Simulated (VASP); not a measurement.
Calculation: r2SCAN meta-GGA, VASP's PBE PAW potentials (set 64) (plane waves; VASP).

The input files of a VASP run:

**INCAR**
```
SYSTEM = Cd
PREC = Accurate; ENCUT = 480; LREAL = .FALSE.
LASPH = .TRUE.
EDIFF = 1E-6; NELM = 100; ALGO = Normal
LMAXMIX = 4; LMIXTAU = .TRUE.
ISMEAR = 1; SIGMA = 0.1
METAGGA = R2SCAN
IBRION = 2; NSW = 60; ISIF = 3
EDIFFG = -0.01
LWAVE = .FALSE.; LCHARG = .FALSE.
```

### POSCAR
```
Cd
1
    2.9800000000     0.0000000000     0.0000000000
   -1.4900000000     2.5807560000     0.0000000000
    0.0000000000     0.0000000000     5.6200000000
Cd
2
Direct
  0.6666670000   0.3333330000   0.7500000000
  0.3333330000   0.6666670000   0.2500000000
```

**KPOINTS**
```
Automatic mesh
0
Gamma
13 13 6
0 0 0
```

POTCAR, in this order: Cd (PBE.64 set). Program: vasp_std.

What VASP printed:

File OUTCAR:
```
 ion  position               nearest neighbor table
   1  0.667  0.333  0.750-   2 3.29   2 3.29   2 3.29   2 3.29   2 3.29   2 3.29
   2  0.333  0.667  0.250-   1 3.29   1 3.29   1 3.29   1 3.29   1 3.29   1 3.29
  LATTYP: Found a hexagonal cell.
 ALAT       =     2.9800000000
 C/A-ratio  =     1.8859060403
 Subroutine PRICEL returns:
 Original cell was already a primitive cell.
 Subroutine GETGRP returns: Found 24 space group operations
The static configuration has the point symmetry D_3d.
 The point group associated with its full space group is D_6h.
The dynamic configuration has the point symmetry D_3d.
 Subroutine INISYM returns: Found 24 space group operations
 Subroutine IBZKPT returns following result:
 Found     84 irreducible k-points:

 Following reciprocal coordinates:
            Coordinates               Weight
  0.000000  0.000000  0.000000      1.000000
  0.076923  0.000000  0.000000      6.000000
  0.153846 -0.000000  0.000000      6.000000
  0.230769  0.000000  0.000000      6.000000
  0.307692 -0.000000  0.000000      6.000000
  0.384615  0.000000  0.000000      6.000000
  0.461538  0.000000  0.000000      6.000000
  0.076923  0.076923  0.000000      6.000000
  0.153846  0.076923  0.000000     12.000000
  0.230769  0.076923  0.000000     12.000000
  0.307692  0.076923  0.000000     12.000000
  0.384615  0.076923  0.000000     12.000000
  0.461538  0.076923  0.000000      6.000000
  0.153846  0.153846  0.000000      6.000000
  0.230769  0.153846  0.000000     12.000000
  0.307692  0.153846  0.000000     12.000000
  0.384615  0.153846  0.000000     12.000000
  0.230769  0.230769  0.000000      6.000000
  0.307692  0.230769  0.000000     12.000000
  0.384615  0.230769  0.000000      6.000000
  0.307692  0.307692  0.000000      6.000000
  0.000000  0.000000  0.166667      2.000000
...
```

OSZICAR:
```
       N       E                     dE             d eps       ncg     rms          rms(c)
DAV:   1     0.118778735593E+03    0.11878E+03   -0.13155E+04  2688   0.146E+03
DAV:   2    -0.438873460953E+02   -0.16267E+03   -0.15920E+03  2752   0.370E+02
DAV:   3    -0.473628755823E+02   -0.34755E+01   -0.34709E+01  3312   0.657E+01
DAV:   4    -0.473674430722E+02   -0.45675E-02   -0.45674E-02  3096   0.209E+00
DAV:   5    -0.473674598378E+02   -0.16766E-04   -0.16766E-04  3352   0.118E-01    0.486E+00
DAV:   6    -0.418833500396E+02    0.54841E+01   -0.47561E+00  2712   0.323E+01    0.638E+00
DAV:   7    -0.406777255626E+02    0.12056E+01   -0.14875E-01  2800   0.590E+00    0.473E+00
DAV:   8    -0.411862290383E+02   -0.50850E+00   -0.25565E-01  2704   0.612E+00    0.578E-01
DAV:   9    -0.398596565917E+02    0.13266E+01   -0.23487E-01  2720   0.520E+00    0.468E-01
DAV:  10    -0.401563935745E+02   -0.29674E+00   -0.90575E-02  2824   0.246E+00    0.236E-01
DAV:  11    -0.401630263132E+02   -0.66327E-02   -0.14123E-03  3208   0.348E-01    0.146E-01
DAV:  12    -0.401411842191E+02    0.21842E-01   -0.54264E-03  2896   0.617E-01    0.509E-01
DAV:  13    -0.402038747174E+02   -0.62690E-01   -0.36805E-02  2768   0.163E+00    0.254E-01
DAV:  14    -0.402042491977E+02   -0.37448E-03   -0.73286E-04  3048   0.273E-01    0.136E-01
DAV:  15    -0.402043024133E+02   -0.53216E-04   -0.20587E-05  3248   0.390E-02    0.152E-01
DAV:  16    -0.402045015361E+02   -0.19912E-03   -0.40694E-04  2936   0.189E-01    0.106E-01
DAV:  17    -0.402044818396E+02    0.19697E-04   -0.24890E-04  2976   0.116E-01    0.323E-02
DAV:  18    -0.402044616949E+02    0.20145E-04   -0.44806E-06  2560   0.190E-02    0.246E-02
DAV:  19    -0.402044537052E+02    0.79897E-05   -0.91457E-07  1968   0.107E-02    0.158E-02
DAV:  20    -0.402045321501E+02   -0.78445E-04   -0.99943E-05  2832   0.659E-02    0.514E-03
DAV:  21    -0.402045318225E+02    0.32761E-06   -0.22145E-06  2312   0.131E-02
   1 F= -.40204532E+02 E0= -.40204510E+02  d E =-.402045E+02
       N       E                     dE             d eps       ncg     rms          rms(c)
DAV:   1    -0.402507486012E+02   -0.46216E-01   -0.97890E-01  2696   0.132E+01    0.165E+00
DAV:   2    -0.402076842537E+02    0.43064E-01   -0.11565E-01  2784   0.473E+00    0.506E-01
DAV:   3    -0.402055809135E+02    0.21033E-02   -0.79969E-03  2944   0.996E-01    0.425E-01
DAV:   4    -0.402001323360E+02    0.54486E-02   -0.16069E-02  2896   0.888E-01    0.103E-01
DAV:   5    -0.402052393677E+02   -0.51070E-02   -0.48184E-03  2880   0.527E-01    0.315E-02
DAV:   6    -0.402052647422E+02   -0.25374E-04   -0.55340E-05  2984   0.650E-02    0.192E-02
DAV:   7    -0.402053178235E+02   -0.53081E-04   -0.67200E-05  2816   0.737E-02    0.424E-03
DAV:   8    -0.402053232333E+02   -0.54098E-05   -0.70271E-06  2640   0.286E-02    0.412E-03
DAV:   9    -0.402053190651E+02    0.41681E-05   -0.37480E-06  2128   0.238E-02    0.172E-03
DAV:  10    -0.402053232274E+02   -0.41623E-05   -0.58353E-07  1584   0.710E-03    0.311E-04
DAV:  11    -0.402053231826E+02    0.44874E-07   -0.72408E-09  1368   0.101E-03
   2 F= -.40205323E+02 E0= -.40205360E+02  d E =-.791360E-03
       N       E                     dE             d eps       ncg     rms          rms(c)
DAV:   1    -0.402081341644E+02   -0.28109E-02   -0.58033E-02  2696   0.319E+00    0.390E-01
DAV:   2    -0.402055145081E+02    0.26197E-02   -0.71170E-03  2768   0.118E+00    0.117E-01
DAV:   3    -0.402054149192E+02    0.99589E-04   -0.46852E-04  2920   0.240E-01    0.975E-02
DAV:   4    -0.402050591139E+02    0.35581E-03   -0.10582E-03  2896   0.225E-01    0.237E-02
DAV:   5    -0.402054053944E+02   -0.34628E-03   -0.31248E-04  2856   0.131E-01    0.739E-03
DAV:   6    -0.402054073370E+02   -0.19426E-05   -0.83271E-06  2408   0.202E-02    0.414E-03
DAV:   7    -0.402054124449E+02   -0.51079E-05   -0.21996E-06  2104   0.148E-02    0.145E-03
DAV:   8    -0.402054096077E+02    0.28372E-05   -0.61268E-07  1408   0.747E-03    0.107E-03
DAV:   9    -0.402054122252E+02   -0.26175E-05   -0.21243E-07  1352   0.578E-03    0.408E-04
DAV:  10    -0.402054118346E+02    0.39057E-06   -0.24182E-08  1368   0.140E-03
   3 F= -.40205412E+02 E0= -.40205436E+02  d E =-.880012E-03
```

### OUTCAR
```
------------------------ aborting loop because EDIFF is reached ----------------------------------------
  FORCE on cell =-STRESS in cart. coord.  units (eV):
  Direction    XX          YY          ZZ          XY          YZ          ZX
  --------------------------------------------------------------------------------------
  Total        0.0046430      0.0046430     -0.0126882      0.0000000      0.0000000      0.0000000
  in kB        0.1705164      0.1705165     -0.4659839      0.0000000      0.0000000      0.0000000
  external PRESSURE =      -0.0416503 kB  Pullay stress =       0.0000000 kB
  volume of cell :       43.63
      direct lattice vectors                 reciprocal lattice vectors
     2.991567643  0.000000000  0.000000000     0.334272903  0.192992528  0.000000000
    -1.495783821  2.590773876  0.000000000    -0.000000000  0.385985056  0.000000000
     0.000000000 -0.000000000  5.628751627     0.000000000  0.000000000  0.177659287
 POSITION                                       TOTAL-FORCE (eV/Angst)
 -----------------------------------------------------------------------------------
      1.49579      0.86359      4.22156        -0.000000     -0.000000      0.000000
     -0.00000      1.72718      1.40719         0.000000      0.000000      0.000000
 -----------------------------------------------------------------------------------
    total drift:                               -0.000168      0.000097      0.000002
  FREE ENERGIE OF THE ION-ELECTRON SYSTEM (eV)
  ---------------------------------------------------
  free  energy   TOTEN  =       -40.2054118346 eV

  energy  without entropy=      -40.2054828359  energy(sigma->0) =      -40.20543550

 reached required accuracy - stopping structural energy minimisation
```
(Selected blocks of OUTCAR.)

CONTCAR:
```
Cd
   1.00000000000000
     2.9915676429638252    0.0000000000000000    0.0000000000000000
    -1.4957838214819126    2.5907738761239960    0.0000000000000000
     0.0000000000000000   -0.0000000000000000    5.6287516267526572
  Cd
     2
Direct
     0.6666669999999968    0.3333330000000032    0.7500000000000000
     0.3333330000000032    0.6666669999999968    0.2500000000000000
```

### OUTCAR
```
 val. band max:        2.8517793503   @ k =   0.3846   0.0769   0.0000

 cond. band min:       2.9600175327   @ k =   0.3077  -0.0000   0.0000


 Fermi energy:         2.9230772303

 k-point     1 :       0.0000    0.0000    0.0000
  band No.  band energies     occupation
      1      -7.4650      2.00000
      2      -7.1866      2.00000
      3      -6.8034      2.00000
      4      -6.8034      2.00000
      5      -6.7516      2.00000
      6      -6.7516      2.00000
      7      -6.2974      2.00000
      8      -6.2974      2.00000
      9      -6.2750      2.00000
     10      -6.0458      2.00000
     11      -6.0458      2.00000
     12      -0.2966      2.00000
     13      -0.1719      2.00000
     14      13.8775      0.00000
     15      17.8993      0.00000
     16      18.3378      0.00000

 k-point     2 :       0.0769    0.0000    0.0000
  band No.  band energies     occupation
      1      -7.4040      2.00000
      2      -7.1323      2.00000
      3      -6.8258      2.00000
      4      -6.7731      2.00000
      5      -6.7484      2.00000
      6      -6.6986      2.00000
      7      -6.3423      2.00000
      8      -6.3166      2.00000
      9      -6.1413      2.00000
     10      -6.1222      2.00000
     11      -6.0448      2.00000
     12      -0.2055      2.00000
     13       0.0633      2.00000
     14      14.0783      0.00000
     15      15.8599      0.00000
     16      17.1791      0.00000

 k-point     3 :       0.1538   -0.0000    0.0000
  band No.  band energies     occupation
      1      -7.2824      2.00000
      2      -7.0396      2.00000
      3      -6.8892      2.00000
      4      -6.7698      2.00000
      5      -6.5933      2.00000
      6      -6.5493      2.00000
      7      -6.4872      2.00000
      8      -6.3662      2.00000
      9      -6.2885      2.00000
     10      -6.0451      2.00000
     11      -5.6878      2.00000
     12       0.0866      2.00000
     13       0.7235      2.00000
...
```

The crystal is elemental Cd in the hcp structure. It is a metal: the printed band edges are only the levels on the k-mesh nearest the Fermi energy, not a gap. This run relaxes it. Symmetry was kept, so distortions that lower it aren't found.
